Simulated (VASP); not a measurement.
A 63-atom supercell of InP (zinc blende) holds P vacancy in charge state -1. It is relaxed twice, with the total moment held at 0 and at 2 μB. Level of theory: PBE GGA, VASP's PBE PAW potentials (set 64) (plane waves; VASP). Settings: PREC = Normal, LREAL = Auto, ISYM = 0, NELECT = 252.0, EDIFF = 1E-5, 400 eV cut-off, 1×1×1 Γ-centred mesh, Gaussian smearing of 0.050 eV, potentials In P.

The cell is charged, with a uniform compensating background. The supercell is sampled at Γ alone, which is coarse: total energies, pressure and levels can be off, energies of defects by several tenths of an eV.

Which spin state lies lower, and by how much?

The state with 0 μB lies lower, by 0.52 eV.

The cell is a supercell with a defect, built from InP (zinc blende).
